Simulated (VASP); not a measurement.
Relaxed, unreconstructed slabs of Y (hcp). Computed with PBE GGA, VASP's PBE PAW potentials (set 64) (plane waves; VASP).

Slab and bulk use different k-meshes, so the surface energy is good to a few per cent at best.

Problem. What are the surface energies of the faces (100) [10 atoms] and (001) [6 atoms], and do they settle which face is lower?

Solution. (100) [10 atoms] (0.98 J/m²), (001) [6 atoms] (1.00 J/m²). The difference is within the error from the k-meshes, so the order isn't settled.

Problem. And what are their work functions?

Solution. (100) [10 atoms] 3.29 eV, (001) [6 atoms] 3.17 eV.

Runs of the series that failed, ran out of time, didn't relax or are held back are left out, and each face is given by its thickest slab.

The cell is a thin slab with vacuum, built from Y (hcp).
